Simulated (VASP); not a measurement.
Given:

```
SrTe
1.0
    0.00000     3.28499     3.28499
    3.28499     0.00000     3.28499
    3.28499     3.28499     0.00000
Sr Te
1 1
Direct
  0.00000   0.00000   0.00000
  0.50000   0.50000   0.50000
```

Computed with G0W0 on PBE orbitals, VASP's PBE PAW potentials (set 64) (plane waves; VASP). Run with PREC = Normal, 500 eV cut-off, 4×4×4 Γ-centred mesh, Gaussian smearing of 0.010 eV, potentials Sr_sv_GW Te_GW.

The mesh is coarse and the basis finite, so the quasiparticle values are not converged.

NBANDS = 160, ENCUTGW = 200 eV, NOMEGA = 64. The PBE levels (eV) that the step starts from are:

| state | KS energy | filling |
|---|---|---|
| k1 (0.00, 0.00, 0.00), band 5 | -6.20 | 2 |
| k1 (0.00, 0.00, 0.00), band 6 | 3.90 | 2 |
| k1 (0.00, 0.00, 0.00), band 7 | 3.90 | 2 |
| k1 (0.00, 0.00, 0.00), band 8 | 3.90 | 2 |
| k1 (0.00, 0.00, 0.00), band 9 | 6.94 | 0 |
| k1 (0.00, 0.00, 0.00), band 10 | 7.13 | 0 |
| k1 (0.00, 0.00, 0.00), band 11 | 7.13 | 0 |
| k1 (0.00, 0.00, 0.00), band 12 | 7.13 | 0 |
| k5 (0.50, 0.25, 0.00), band 5 | -5.60 | 2 |
| k5 (0.50, 0.25, 0.00), band 6 | 1.56 | 2 |
| k5 (0.50, 0.25, 0.00), band 7 | 2.48 | 2 |
| k5 (0.50, 0.25, 0.00), band 8 | 2.91 | 2 |
| k5 (0.50, 0.25, 0.00), band 9 | 6.78 | 0 |
| k5 (0.50, 0.25, 0.00), band 10 | 9.27 | 0 |
| k5 (0.50, 0.25, 0.00), band 11 | 9.53 | 0 |
| k5 (0.50, 0.25, 0.00), band 12 | 9.55 | 0 |
| k6 (-0.25, 0.25, 0.00), band 5 | -5.60 | 2 |
| k6 (-0.25, 0.25, 0.00), band 6 | 1.47 | 2 |
| k6 (-0.25, 0.25, 0.00), band 7 | 2.62 | 2 |
| k6 (-0.25, 0.25, 0.00), band 8 | 2.77 | 2 |
| k6 (-0.25, 0.25, 0.00), band 9 | 8.20 | 0 |
| k6 (-0.25, 0.25, 0.00), band 10 | 8.40 | 0 |
| k6 (-0.25, 0.25, 0.00), band 11 | 8.58 | 0 |
| k6 (-0.25, 0.25, 0.00), band 12 | 8.88 | 0 |

Q: Give the quasiparticle energies and renormalisation factors Z.

A: 
```
state                            QP energy (eV)     Z
-------------------------------  --------------  ----
k1 (0.00, 0.00, 0.00), band 5             -7.05  0.70
k1 (0.00, 0.00, 0.00), band 6              3.08  0.77
k1 (0.00, 0.00, 0.00), band 7              3.08  0.77
k1 (0.00, 0.00, 0.00), band 8              3.08  0.77
k1 (0.00, 0.00, 0.00), band 9              7.31  0.79
k1 (0.00, 0.00, 0.00), band 10             7.63  0.77
k1 (0.00, 0.00, 0.00), band 11             7.63  0.77
k1 (0.00, 0.00, 0.00), band 12             7.63  0.77
k5 (0.50, 0.25, 0.00), band 5             -6.39  0.73
k5 (0.50, 0.25, 0.00), band 6              0.63  0.74
k5 (0.50, 0.25, 0.00), band 7              1.60  0.75
k5 (0.50, 0.25, 0.00), band 8              2.06  0.76
k5 (0.50, 0.25, 0.00), band 9              7.13  0.78
k5 (0.50, 0.25, 0.00), band 10             9.86  0.76
k5 (0.50, 0.25, 0.00), band 11            10.00  0.76
k5 (0.50, 0.25, 0.00), band 12            10.35  0.75
k6 (-0.25, 0.25, 0.00), band 5            -6.40  0.72
k6 (-0.25, 0.25, 0.00), band 6             0.56  0.74
k6 (-0.25, 0.25, 0.00), band 7             1.75  0.76
k6 (-0.25, 0.25, 0.00), band 8             1.95  0.75
k6 (-0.25, 0.25, 0.00), band 9             8.63  0.77
k6 (-0.25, 0.25, 0.00), band 10            9.02  0.76
k6 (-0.25, 0.25, 0.00), band 11            9.25  0.77
k6 (-0.25, 0.25, 0.00), band 12            9.31  0.76
```
On the mesh the gap opens from 1.59 to 2.67 eV.

The compound is SrTe in the rock salt structure. This cell is one point of a volume scan, at 0.96 of the reference volume.
